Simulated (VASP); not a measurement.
# Li2Bi (P6/mmm) in VASP: single point with PBE

Aim: the single point of Li2Bi with PBE.

All numbers are computed with VASP 6.6.1; they aren't measurements. Logs are shortened: lines on timing, memory, paths and dates and some standing lists are left out, and cuts for length are marked.

### 1 Starting point

It takes space group P6/mmm (No. 191, hexagonal). Conventional cell: a = 4.674 Å, b = 4.674 Å, c = 3.321 Å, α = 90.00°, β = 90.00°, γ = 120.00°. Around Li (site symmetry -6m2) lie 3 Li at 2.70 Å. Bi (site symmetry 6/mmm) is surrounded by 12 Li at 3.17 Å and 2 Bi at 3.32 Å.

The cell was built by a generator and needn't be a form met in nature.

### 2 Single point, PBE

INCAR reads:

```
SYSTEM = Li2Bi
ALGO = Normal ; EDIFF = 1E-7
ENCUT = 520 ; GGA = PE
ISIF = 2 ; ISMEAR = -1
LASPH = .TRUE. ; LCHARG = .FALSE.
LREAL = .FALSE. ; LWAVE = .FALSE.
NBANDS = 18 ; NELM = 100
PREC = Accurate ; SIGMA = 0.0229
```

KPOINTS reads:

```
k-points
0
G
  6 6 8
  0 0 0
```

POSCAR reads:

```
Li2Bi
1.0
    4.6737858138      0.0000002817      0.0000000000
   -2.3368931508      4.0476171057      0.0000000000
    0.0000000000      0.0000000000      3.3212283153
Li Bi
2 1
Direct
    0.3333333333      0.6666666667      0.5000000000
    0.6666666667      0.3333333333      0.5000000000
    0.0000000000      0.0000000000      0.0000000000
```

Potentials or basis: VASP PAW PBE potentials, release 64 (Li_sv, Bi_d).

Command:

```bash
> cat potpaw_PBE.64/Li_sv/POTCAR potpaw_PBE.64/Bi_d/POTCAR > POTCAR
> mpirun -np 1 vasp_std > vasp.out
```

OUTCAR:

```text
SYSTEM = Li2Bi
   EDIFF = 1E-7
   ENCUT = 520
   GGA = PE
   ISIF = 2
   ISMEAR = -1
   LASPH = .TRUE.
   LREAL = .FALSE.
   NELM = 100
   PREC = Accurate

 ion  position               nearest neighbor table
   1  0.333  0.667  0.500-   3 3.17   3 3.17   3 3.17   3 3.17   3 3.17   3 3.17
   2  0.667  0.333  0.500-   3 3.17   3 3.17   3 3.17   3 3.17   3 3.17   3 3.17
   3  0.000  0.000  0.000-   1 3.17   2 3.17   1 3.17   2 3.17   1 3.17   1 3.17   2 3.17   2 3.17
                             2 3.17   2 3.17   1 3.17   1 3.17

  LATTYP: Found a hexagonal cell.
 ALAT       =     4.6737858138
 C/A-ratio  =     0.7106077274

  Lattice vectors:

 A1 = (   4.6737858138,   0.0000002817,   0.0000000000)
 A2 = (  -2.3368931508,   4.0476171057,   0.0000000000)
 A3 = (   0.0000000000,   0.0000000000,   3.3212283153)

Analysis of symmetry for initial positions (statically):
=====================================================================
 Subroutine PRICEL returns:
 Original cell was already a primitive cell.

 Routine SETGRP: Setting up the symmetry group for a
 hexagonal supercell.

 Subroutine GETGRP returns: Found 24 space group operations
 (whereof 24 operations were pure point group operations)
 out of a pool of 24 trial point group operations.

The static configuration has the point symmetry D_6h.

Analysis of symmetry for dynamics (positions and initial velocities):
=====================================================================
 Subroutine PRICEL returns:
 Original cell was already a primitive cell.

 Routine SETGRP: Setting up the symmetry group for a
 hexagonal supercell.

 Subroutine GETGRP returns: Found 24 space group operations
 (whereof 24 operations were pure point group operations)
 out of a pool of 24 trial point group operations.

The dynamic configuration has the point symmetry D_6h.

 Subroutine INISYM returns: Found 24 space group operations
 (whereof 24 operations are pure point group operations),
 and found     1 'primitive' translations

----------------------------------------------------------------------------------------

                                     Primitive cell

  volume of cell :      62.8300
[... 86 lines left out ...]
   LNONCOLLINEAR =      F non collinear calculations
   LSORBIT =      F    spin-orbit coupling
   LASPH  =      T    aspherical Exc in radial PAW
   ENCUT  =  520.0 eV  38.22 Ry    6.18 a.u.   8.69  8.69  6.18*2*pi/ulx,y,z
   NELM   =    100;   NELMIN=  2; NELMDL= -5     # of ELM steps
   EDIFF  = 0.1E-06   stopping-criterion for ELM
   LREAL  =      F    real-space projection
   EDIFFG = 0.1E-05   stopping-criterion for IOM
   NSW    =      0    number of steps for IOM
   IBRION =     -1    ionic relax: 0-MD 1-quasi-New 2-CG
   NFREE  =      0    steps in history (QN), initial steepest desc. (CG)
   ISIF   =      2    stress and relaxation
   ISYM   =      2    0-nonsym 1-usesym 2-fastsym
   POTIM  = 0.5000    time-step for ionic-motion
   TEBEG  =    0.0;   TEEND  =   0.0 temperature during run
   PSTRESS=    0.0 pullay stress
   NELECT =      21.0000    total number of electrons
   NUPDOWN=      -1.0000    fix difference up-down
   EMIN   =  10.00;   EMAX   =-10.00  energy-range for DOS
   EFERMI =   0.00;   METHOD = LEGACY
   ISMEAR =    -1;   SIGMA  =   0.02  broadening in eV -4-tet -1-fermi 0-gaus
   EFERMI_NEDOS =   21; number of points for ismear=-14 and -15
   IALGO  =     38    algorithm
   IMIX   =      4    mixing-type and parameters
     AMIX     =   0.40;   BMIX     =  1.00
     AMIX_MAG =   1.60;   BMIX_MAG =  1.00
  volume/ion in A,a.u.               =      20.94       141.33
  Fermi-wavevector in a.u.,A,eV,Ry     =   1.136124  2.146962 17.562087  1.290777
  Thomas-Fermi vector in A             =   2.272829
   LORBIT       =      0    0 simple, 1 ext, 2 COOP (PROOUT), +10 PAW based schemes
   GGA     = PE    functional components
   LHFCALC =     F    Hartree Fock is set to
   AEXX    =    0.0000 exact exchange contribution
   IVDW    =     0    specifies the selected vdW correction
   LEPSILON=     F    determine dielectric tensor
   LRPA    =     F    only Hartree local field effects (RPA)
 non-spin polarized calculation
  energy-cutoff  :      520.00
  volume of cell :       62.83
 maximum number of plane-waves:      1711
 NGX is ok and might be reduce to    36
   NGX = 17   NGY = 17   NGZ = 13

 number of electron      20.9999999 magnetization

 Free energy of the ion-electron system (eV)
  ---------------------------------------------------
  ext. energy  EPLUGINS =         0.00000000
  ---------------------------------------------------
  free energy    TOTEN  =        -9.02352683 eV

  energy without entropy =       -9.02279077  energy(sigma->0) =       -9.02315880

 E-fermi :   4.8809     XC(G=0):  -8.8834

 val. band max:        4.4818760817   @ k =   0.3333  -0.0000   0.3750
 cond. band min:       4.8820668182   @ k =   0.1667   0.1667   0.5000
 fundamental gap:      0.4001907365
 Fermi energy:         4.8808768117

 k-point     1 :       0.0000    0.0000    0.0000
  band No.  band energies     occupation
      1     -42.3809      2.00000
      2     -42.3466      2.00000
      3     -17.7513      2.00000
      4     -17.5666      2.00000
      5     -17.5666      2.00000
      6     -17.5505      2.00000
[... 481 lines left out ...]
      5     -17.5434      2.00000
      6     -17.5372      2.00000
[... 10 lines left out ...]
     17      12.2265      0.00000
     18      14.3746      0.00000

 [... further k-points ...]

------------------------ aborting loop because EDIFF is reached ----------------------------------------

  FORCE on cell =-STRESS in cart. coord.  units (eV):
  Direction    XX          YY          ZZ          XY          YZ          ZX
  --------------------------------------------------------------------------------------
  -------------------------------------------------------------------------------------
  Total       -0.0376527     -0.0376527     -0.0396351     -0.0000000     -0.0000000      0.0000000
  in kB       -0.9601514     -0.9601514     -1.0107020     -0.0000000     -0.0000000      0.0000000
  external PRESSURE =      -0.9770016 kB  Pullay stress =       0.0000000 kB

 VOLUME and BASIS-vectors are now :
 -----------------------------------------------------------------------------
  energy-cutoff  :      520.00
  volume of cell :       62.83
      direct lattice vectors                 reciprocal lattice vectors
     4.673785814  0.000000282  0.000000000     0.213959305  0.123529480  0.000000000
    -2.336893151  4.047617106  0.000000000    -0.000000015  0.247058933  0.000000000
     0.000000000  0.000000000  3.321228315     0.000000000  0.000000000  0.301093422

 POSITION                                       TOTAL-FORCE (eV/Angst)
 -----------------------------------------------------------------------------------
     -0.00000      2.69841      1.66061         0.000000      0.000000      0.000000
      2.33689      1.34921      1.66061        -0.000000      0.000000     -0.000000
      0.00000      0.00000      0.00000        -0.000000      0.000000      0.000000
 -----------------------------------------------------------------------------------
    total drift:                                0.000000      0.000000     -0.000000

  FREE ENERGIE OF THE ION-ELECTRON SYSTEM (eV)
  ---------------------------------------------------
  free  energy   TOTEN  =        -9.0235268312 eV

  energy  without entropy=       -9.0227907699  energy(sigma->0) =       -9.02315880
```

OSZICAR:

```text
N       E                     dE             d eps       ncg     rms          rms(c)
DAV:   1     0.167232319299E+03    0.16723E+03   -0.10115E+04  1260   0.124E+03
DAV:   2     0.718027967508E+01   -0.16005E+03   -0.15686E+03  1334   0.343E+02
DAV:   3    -0.771655548273E+01   -0.14897E+02   -0.14750E+02  2198   0.901E+01
DAV:   4    -0.900795041984E+01   -0.12914E+01   -0.12888E+01  1816   0.205E+01
DAV:   5    -0.905959267328E+01   -0.51642E-01   -0.51627E-01  1934   0.393E+00    0.141E+00
DAV:   6    -0.903281091343E+01    0.26782E-01   -0.35633E-02  1816   0.231E+00    0.760E-01
DAV:   7    -0.902345977610E+01    0.93511E-02   -0.19897E-02  1968   0.162E+00    0.155E-01
DAV:   8    -0.902349437765E+01   -0.34602E-04   -0.28648E-03  2008   0.423E-01    0.521E-02
DAV:   9    -0.902352152100E+01   -0.27143E-04   -0.18263E-04  1680   0.787E-02    0.167E-02
DAV:  10    -0.902352741136E+01   -0.58904E-05   -0.13827E-05  1770   0.307E-02    0.323E-03
DAV:  11    -0.902352758847E+01   -0.17712E-06   -0.83679E-07  1740   0.615E-03    0.165E-03
DAV:  12    -0.902352673560E+01    0.85288E-06   -0.10681E-07  1200   0.339E-03    0.390E-04
DAV:  13    -0.902352683121E+01   -0.95616E-07   -0.97312E-09   880   0.102E-03
   1 F= -.90235268E+01 E0= -.90231588E+01  d E =-.736061E-03
```

Wall time 33 s (1 thread of Intel Xeon Platinum 8375C at 2.90GHz (Ice Lake), shared host); peak memory 0.2 GiB.

What came out:

| Item | Value |
| --- | --- |
| Free energy | -9.0235 eV |
| Band gap on the k mesh | none (metal or under the smearing width) |

Levels at points of the mesh, in eV from the Fermi level:
| k point | band 6 | band 7 | band 8 | band 9 | band 10 | band 11 | band 12 | band 13 | band 14 | band 15 |
| --- | --- | --- | --- | --- | --- | --- | --- | --- | --- | --- |
| (0.00, 0.00, 0.00) | -22.43 | -22.43 | -11.75 | -1.31 | -1.31 | 0.68 | 1.86 | 1.86 | 2.95 | 5.72 |
| (0.50, 0.00, 0.00) | -22.43 | -22.42 | -11.40 | -4.41 | -2.55 | 0.94 | 4.02 | 6.35 | 6.58 | 7.61 |
| (0.00, 0.00, 0.50) | -22.42 | -22.39 | -9.95 | -4.50 | 1.04 | 1.04 | 1.89 | 3.82 | 3.82 | 4.92 |
| (0.50, 0.00, 0.50) | -22.41 | -22.38 | -9.52 | -4.09 | -2.59 | 0.21 | 1.01 | 2.25 | 2.46 | 4.61 |

Caveat: the cutoff is under 1.25 times the usual one of these potentials, so pressure, stress and relaxed cells hold a basis-set (Pulay) error; spin-orbit coupling is left out, which moves the levels of the heavy elements.
